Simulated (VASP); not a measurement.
VASP runs on GaSb (zinc blende) share one base input (PBE GGA, plane waves, VASP's PBE PAW potentials (set 64)) and change the settings named in each case.

### KPOINTS
```
K-points
0
G
  6 6 6
0 0 0
```

**INCAR**
```
# general
SYSTEM   =  GaSb
PREC     =  Accurate
ENCUT    =  550   # plane-wave cut-off (eV)
LREAL    =  .False.
LASPH    =  .True.   # aspherical one-centre terms

# electronic loop
EDIFF    =  1E-7   # SCF stop (eV)
NELM     =  100   # most electronic steps
ALGO     =  Normal   # blocked Davidson
LMAXMIX  =  4

# smearing
ISMEAR   =  0   # Gaussian
SIGMA    =  0.05   # width (eV)

# functional
GGA      =  PE   # PBE

# ions
ISIF     =  2   # forces and stress, cell fixed

# output
LWAVE    =  .False.
LCHARG   =  .False.
```

### POSCAR
```
GaSb
1
    0.0000000000     3.0500000000     3.0500000000
    3.0500000000     0.0000000000     3.0500000000
    3.0500000000     3.0500000000     0.0000000000
Ga Sb
1 1
Direct
  0.0000000000   0.0000000000   0.0000000000
  0.2500000000   0.2500000000   0.2500000000
```

POTCAR, in this order: Ga_d Sb (PBE.64 set). Program: vasp_std.

| change | electronic steps |
|---|---|
| base run | 14 |
| LOPTICS = .TRUE., NBANDS = 10, NEDOS = 601 | 14 |
| LOPTICS = .TRUE., NBANDS = 11, NEDOS = 601 | 14 |
| LOPTICS = .TRUE., NBANDS = 13, NEDOS = 601 | 14 |
| LOPTICS = .TRUE., NBANDS = 17, NEDOS = 601 | 13 |
| LOPTICS = .TRUE., NBANDS = 25, NEDOS = 601 | 13 |
| LOPTICS = .TRUE., NBANDS = 41, NEDOS = 601 | 13 |
| LOPTICS = .TRUE., NBANDS = 73, NEDOS = 601 | 13 |
| LOPTICS = .TRUE., NBANDS = 137, NEDOS = 601 | 13 |

The compound is GaSb in the zinc blende structure. The cell was not relaxed at this level.
